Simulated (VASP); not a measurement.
# LiGa3 (Fm-3m) in VASP: a series of runs

Runs on LiGa3. Level: PBEsol+D4. Tasks: single point, relaxation of cell and atoms.

All numbers are computed with VASP 6.6.1; they aren't measurements. Logs are shortened: lines on timing, memory, paths and dates and some standing lists are left out, and cuts for length are marked.

**1. The cell of the first run**

The structure is cubic, space group Fm-3m (No. 225). Conventional cell: a = 6.000 Å, b = 6.000 Å, c = 6.000 Å, α = 90.00°, β = 90.00°, γ = 90.00°. Li (site symmetry m-3m) has 14 Ga at 2.60 to 3.00 Å within 3.4 Å. Within 3.4 Å of Ga (site symmetry m-3m) lie 8 Ga at 2.60 Å and 6 Li at 3.00 Å. Within 3.4 Å of Ga (site symmetry -43m) lie 4 Li at 2.60 Å and 10 Ga at 2.60 to 3.00 Å.

**2. Single point, PBEsol+D4**

The input, INCAR:

```
SYSTEM = LiGa3
PREC = Accurate ; ENCUT = 750
EDIFF = 1E-6 ; ISMEAR = 0
SIGMA = 0.05 ; LREAL = .FALSE.
LASPH = .TRUE. ; NELM = 120
ALGO = Normal ; ISIF = 2
LWAVE = .FALSE. ; LCHARG = .FALSE.
GGA = PS ; IVDW = 13
NBANDS = 29 ; GGA_COMPAT = .FALSE.
```

The input, KPOINTS:

```
regular mesh
0
G
  6 6 6
  0 0 0
```

The input, POSCAR:

```
LiGa3
1.0
    0.0000000000      3.0001421732      3.0001421732
    3.0001421732      0.0000000000      3.0001421732
    3.0001421732      3.0001421732      0.0000000000
Li Ga
1 3
Direct
    0.0000000000      0.0000000000      0.0000000000
    0.5000000000      0.5000000000      0.5000000000
    0.2500000000      0.2500000000      0.2500000000
    0.7500000000      0.7500000000      0.7500000000
```

Potentials or basis: VASP PAW PBE potentials, release 64 (Li_sv, Ga_d).

Launch:

```console
> cat potpaw_PBE.64/Li_sv/POTCAR potpaw_PBE.64/Ga_d/POTCAR > POTCAR
> mpirun -np 1 vasp_std > vasp.out
```

OUTCAR:

```text
SYSTEM = LiGa3
   PREC = Accurate
   ENCUT = 750
   EDIFF = 1E-6
   ISMEAR = 0
   LREAL = .FALSE.
   LASPH = .TRUE.
   NELM = 120
   ISIF = 2
   GGA = PS
   IVDW = 13

 ion  position               nearest neighbor table
   1  0.000  0.000  0.000-   4 2.60   4 2.60   4 2.60   3 2.60   3 2.60   3 2.60   4 2.60   3 2.60

   2  0.500  0.500  0.500-   3 2.60   3 2.60   3 2.60   4 2.60   4 2.60   4 2.60   4 2.60   3 2.60

   3  0.250  0.250  0.250-   1 2.60   1 2.60   1 2.60   2 2.60   2 2.60   2 2.60   2 2.60   1 2.60

   4  0.750  0.750  0.750-   2 2.60   2 2.60   2 2.60   1 2.60   1 2.60   1 2.60   2 2.60   1 2.60

  LATTYP: Found a face centered cubic cell.
 ALAT       =     6.0002843464

  Lattice vectors:

 A1 = (   0.0000000000,   3.0001421732,   3.0001421732)
 A2 = (   3.0001421732,   0.0000000000,   3.0001421732)
 A3 = (   3.0001421732,   3.0001421732,   0.0000000000)

Analysis of symmetry for initial positions (statically):
=====================================================================
 Subroutine PRICEL returns:
 Original cell was already a primitive cell.

 Routine SETGRP: Setting up the symmetry group for a
 face centered cubic supercell.

 Subroutine GETGRP returns: Found 48 space group operations
 (whereof 48 operations were pure point group operations)
 out of a pool of 48 trial point group operations.

The static configuration has the point symmetry O_h .

Analysis of symmetry for dynamics (positions and initial velocities):
=====================================================================
 Subroutine PRICEL returns:
 Original cell was already a primitive cell.

 Routine SETGRP: Setting up the symmetry group for a
 face centered cubic supercell.

 Subroutine GETGRP returns: Found 48 space group operations
 (whereof 48 operations were pure point group operations)
 out of a pool of 48 trial point group operations.

The dynamic configuration has the point symmetry O_h .

 Subroutine INISYM returns: Found 48 space group operations
 (whereof 48 operations are pure point group operations),
 and found     1 'primitive' translations

----------------------------------------------------------------------------------------

                                     Primitive cell

  volume of cell :      54.0077

  direct lattice vectors                    reciprocal lattice vectors
     0.000000000  3.000142173  3.000142173    -0.166658769  0.166658769  0.166658769
     3.000142173  0.000000000  3.000142173     0.166658769 -0.166658769  0.166658769
     3.000142173  3.000142173  0.000000000     0.166658769  0.166658769 -0.166658769

  length of vectors
     4.242841750  4.242841750  4.242841750     0.288661455  0.288661455  0.288661455

  position of ions in fractional coordinates (direct lattice)
     0.000000000  0.000000000  0.000000000
     0.500000000  0.500000000  0.500000000
     0.250000000  0.250000000  0.250000000
     0.750000000  0.750000000  0.750000000

  ion indices of the primitive-cell ions
   primitive index   ion index
                 1           1
                 2           2
                 3           3
                 4           4

----------------------------------------------------------------------------------------

 KPOINTS: regular mesh

Automatic generation of k-mesh.
 Grid dimensions read from file:
 generate k-points for:    6    6    6

 Generating k-lattice:

  Cartesian coordinates                     Fractional coordinates (reciprocal lattice)
    -0.027776461  0.027776461  0.027776461     0.166666667  0.000000000  0.000000000
     0.027776461 -0.027776461  0.027776461     0.000000000  0.166666667  0.000000000
     0.027776461  0.027776461 -0.027776461     0.000000000  0.000000000  0.166666667

  Length of vectors
     0.048110242  0.048110242  0.048110242

  Shift w.r.t. Gamma in fractional coordinates (k-lattice)
     0.000000000  0.000000000  0.000000000

 Subroutine IBZKPT returns following result:
 ===========================================

 Found     16 irreducible k-points:

 Following reciprocal coordinates:
            Coordinates               Weight
  0.000000  0.000000  0.000000      1.000000
  0.166667  0.000000  0.000000      8.000000
  0.333333  0.000000  0.000000      8.000000
  0.500000  0.000000  0.000000      4.000000
  0.166667  0.166667  0.000000      6.000000
  0.333333  0.166667  0.000000     24.000000
[... 8 lines left out ...]
 -0.333333  0.333333  0.166667     24.000000
 -0.333333  0.500000  0.166667     12.000000
   k-points           NKPTS =     16   k-points in BZ     NKDIM =     16   number of bands    NBANDS=     29
   number of dos      NEDOS =    301   number of ions     NIONS =      4
   total plane-waves  NPLWV =  64000
   dimension x,y,z NGX =    40 NGY =   40 NGZ =   40
   dimension x,y,z NGXF=    80 NGYF=   80 NGZF=   80
   ions per type =               1   3
   NGX,Y,Z   is equivalent  to a cutoff of  15.67, 15.67, 15.67 a.u.
   NGXF,Y,Z  is equivalent  to a cutoff of  31.35, 31.35, 31.35 a.u.
 SYSTEM =  LiGa3
   PREC   = accura    normal or accurate (medium, high low for compatibility)
   ISTART =      0    job   : 0-new  1-cont  2-samecut
   ICHARG =      2    charge: 1-file 2-atom 10-const
   ISPIN  =      1    spin polarized calculation?
   LNONCOLLINEAR =      F non collinear calculations
   LSORBIT =      F    spin-orbit coupling
   LASPH  =      T    aspherical Exc in radial PAW
   ENCUT  =  750.0 eV  55.12 Ry    7.42 a.u.   9.47  9.47  9.47*2*pi/ulx,y,z
   NELM   =    120;   NELMIN=  2; NELMDL= -5     # of ELM steps
   EDIFF  = 0.1E-05   stopping-criterion for ELM
   LREAL  =      F    real-space projection
   EDIFFG = 0.1E-04   stopping-criterion for IOM
   NSW    =      0    number of steps for IOM
   IBRION =     -1    ionic relax: 0-MD 1-quasi-New 2-CG
   NFREE  =      0    steps in history (QN), initial steepest desc. (CG)
   ISIF   =      2    stress and relaxation
   ISYM   =      2    0-nonsym 1-usesym 2-fastsym
   POTIM  = 0.5000    time-step for ionic-motion
   TEBEG  =    0.0;   TEEND  =   0.0 temperature during run
   PSTRESS=    0.0 pullay stress
   NELECT =      42.0000    total number of electrons
   NUPDOWN=      -1.0000    fix difference up-down
   EMIN   =  10.00;   EMAX   =-10.00  energy-range for DOS
   EFERMI =   0.00;   METHOD = LEGACY
   ISMEAR =     0;   SIGMA  =   0.05  broadening in eV -4-tet -1-fermi 0-gaus
   EFERMI_NEDOS =   21; number of points for ismear=-14 and -15
   IALGO  =     38    algorithm
   IMIX   =      4    mixing-type and parameters
     AMIX     =   0.40;   BMIX     =  1.00
     AMIX_MAG =   1.60;   BMIX_MAG =  1.00
  volume/ion in A,a.u.               =      13.50        91.12
  Fermi-wavevector in a.u.,A,eV,Ry     =   1.505472  2.844930 30.836880  2.266447
  Thomas-Fermi vector in A             =   2.616316
   LORBIT       =      0    0 simple, 1 ext, 2 COOP (PROOUT), +10 PAW based schemes
   GGA     = PS    functional components
   LHFCALC =     F    Hartree Fock is set to
   AEXX    =    0.0000 exact exchange contribution
   IVDW    =    13    specifies the selected vdW correction
   LEPSILON=     F    determine dielectric tensor
   LRPA    =     F    only Hartree local field effects (RPA)
 non-spin polarized calculation
 Gauss-broadening in eV      SIGMA  =   0.05
  energy-cutoff  :      750.00
  volume of cell :       54.01
 maximum number of plane-waves:      2565
 NGX is ok and might be reduce to    40
   NGX = 19   NGY = 19   NGZ = 19

 number of electron      41.9999992 magnetization

 Free energy of the ion-electron system (eV)
  ---------------------------------------------------
  ext. energy  EPLUGINS =         0.00000000
  ---------------------------------------------------
  free energy    TOTEN  =       -12.01305261 eV

  energy without entropy =      -12.00990562  energy(sigma->0) =      -12.01147911

 E-fermi :   7.5839     XC(G=0): -11.8216

 val. band max:        7.5388713954   @ k =   0.3333   0.3333   0.0000
 cond. band min:       7.6007212486   @ k =  -0.3333   0.3333   0.1667
 fundamental gap:      0.0618498532
 Fermi energy:         7.5838912057

 k-point     1 :       0.0000    0.0000    0.0000
  band No.  band energies     occupation
      1     -38.7169      2.00000
      2      -8.1313      2.00000
      3      -8.1313      2.00000
      4      -8.0330      2.00000
      5      -8.0330      2.00000
      6      -8.0330      2.00000
[... 21 lines left out ...]
     28      10.6490      0.00000
     29      14.2774      0.00000

 k-point     2 :       0.1667    0.0000    0.0000
  band No.  band energies     occupation
      1     -38.7168      2.00000
      2      -8.1029      2.00000
      3      -8.1029      2.00000
      4      -8.0678      2.00000
      5      -8.0582      2.00000
      6      -8.0582      2.00000
[... 21 lines left out ...]
     28      12.2944      0.00000
     29      16.0644      0.00000

 k-point     3 :       0.3333    0.0000    0.0000
  band No.  band energies     occupation
      1     -38.7165      2.00000
      2      -8.0952      2.00000
      3      -8.0952      2.00000
      4      -8.0760      2.00000
      5      -8.0291      2.00000
      6      -8.0291      2.00000
[... 21 lines left out ...]
     28      17.0410      0.00000
     29      18.5916      0.00000

 k-point     4 :       0.5000    0.0000    0.0000
  band No.  band energies     occupation
      1     -38.7163      2.00000
      2      -8.1095      2.00000
      3      -8.1095      2.00000
      4      -8.0624      2.00000
      5      -7.9769      2.00000
      6      -7.9769      2.00000
[... 341 lines left out ...]
     28      16.9441      0.00000
     29      17.8361      0.00000

 k-point    15 :      -0.3333    0.3333    0.1667
  band No.  band energies     occupation
      1     -38.7162      2.00000
      2      -8.1151      2.00000
      3      -8.1126      2.00000
      4      -8.0887      2.00000
      5      -7.9966      2.00000
      6      -7.9550      2.00000
[... 21 lines left out ...]
     28      16.1318      0.00000
     29      19.0055      0.00000

 k-point    16 :      -0.3333    0.5000    0.1667
  band No.  band energies     occupation
      1     -38.7162      2.00000
      2      -8.1166      2.00000
      3      -8.1077      2.00000
      4      -8.1063      2.00000
      5      -8.0353      2.00000
      6      -7.9129      2.00000
[... 21 lines left out ...]
     28      16.7065      0.00000
     29      17.9750      0.00000

------------------------ aborting loop because EDIFF is reached ----------------------------------------

  DFT-D4 for vdW energy calculation

  Edisp (eV):   -0.98916

  FORCE on cell =-STRESS in cart. coord.  units (eV):
  Direction    XX          YY          ZZ          XY          YZ          ZX
  --------------------------------------------------------------------------------------
  -------------------------------------------------------------------------------------
  Total       5.01944     5.01944     5.01944    -0.00000    -0.00000    -0.00000
  in kB     148.90545   148.90545   148.90545    -0.00000    -0.00000    -0.00000
  external pressure =      148.91 kB  Pullay stress =        0.00 kB

 VOLUME and BASIS-vectors are now :
 -----------------------------------------------------------------------------
  energy-cutoff  :      750.00
  volume of cell :       54.01
      direct lattice vectors                 reciprocal lattice vectors
     0.000000000  3.000142173  3.000142173    -0.166658769  0.166658769  0.166658769
     3.000142173  0.000000000  3.000142173     0.166658769 -0.166658769  0.166658769
     3.000142173  3.000142173  0.000000000     0.166658769  0.166658769 -0.166658769

 POSITION                                       TOTAL-FORCE (eV/Angst)
 -----------------------------------------------------------------------------------
      0.00000      0.00000      0.00000         0.000000     -0.000000      0.000000
      3.00014      3.00014      3.00014         0.000000     -0.000000      0.000000
      1.50007      1.50007      1.50007        -0.000000     -0.000000     -0.000000
      4.50021      4.50021      4.50021         0.000000      0.000000      0.000000
 -----------------------------------------------------------------------------------
    total drift:                               -0.000000     -0.000000      0.000000

  FREE ENERGIE OF THE ION-ELECTRON SYSTEM (eV)
  ---------------------------------------------------
  free  energy   TOTEN  =       -13.0022124681 eV

  energy  without entropy=      -12.9990654806  energy(sigma->0) =      -13.00063897
```

It took 26 s on 1 thread of AMD EPYC 9R45 (Zen 5), shared host; peak memory 0.22 GiB.

What came out:

```
Free energy                : -13.0022 eV
Pressure                   : 14.9 GPa
Band gap on the k mesh     : zero (bands 21 and 22 overlap by 0.42 eV)
Dispersion energy per atom : -0.247 eV
```

Caveat: the cell stands under pressure; the PAW data sets were made with another functional, which shifts forces and pressure a little.

(Continued in part 2 of 2.)

The gap in the log of VASP goes by the Fermi energy; the results here count the filled bands.